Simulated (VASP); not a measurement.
VASP runs on NaBi (space group P4/mmm) share one base input (PBE GGA, plane waves, VASP's PBE PAW potentials (set 64)) and change the settings named in each case.

INCAR:
```
SYSTEM = NaBi
PREC = Accurate
ENCUT = 400
EDIFF = 1E-6
NELM = 100
ALGO = Normal
LREAL = .FALSE.
LASPH = .TRUE.
ISMEAR = 1
SIGMA = 0.1
GGA = PE
LMAXMIX = 4
LWAVE = .FALSE.
LCHARG = .FALSE.
ISIF = 2
```

POSCAR:
```
NaBi
1
    3.4052000000     0.0000000000     0.0000000000
    0.0000000000     3.4052000000     0.0000000000
    0.0000000000     0.0000000000     4.8671400000
Na Bi
1 1
Direct
  0.5000000000   0.5000000000   0.5000000000
  0.0000000000   0.0000000000   0.0000000000
```

### KPOINTS
```
K-points
0
gamma
 10 10 7
0 0 0
```

POTCAR, in this order: Na_pv Bi_d (PBE.64 set). Program: vasp_std.

```tsv
change	E(σ→0) (eV/atom)	pressure (GPa)
base run	-2.9053	0.96
IVDW = 13	-3.1126	-0.26
GGA = PS	-3.1679	___
IVDW = 12	-3.2500	-1.04
GGA = RP	-2.6355	___
```

Task: What belongs in the gaps?

Result: 
- GGA = PS, pressure (GPa): -0.53
- GGA = RP, pressure (GPa): 2.21

Energies of different potentials or functionals have different zeros. Unless said otherwise, spin-orbit coupling is left out, though it shifts the bands of the heavy elements here.

Left out are runs that ran out of time, are held back, or changed the cell or the kind of run, fixed moments of cells without a moment, rows past the twelfth, gaps on odd meshes, pressures of charged cells and columns that move by less than the noise.

The structure comes from a computed database's NaBi entry (P4/mmm); how it stands against other phases isn't given here. The cell was not relaxed at this level.
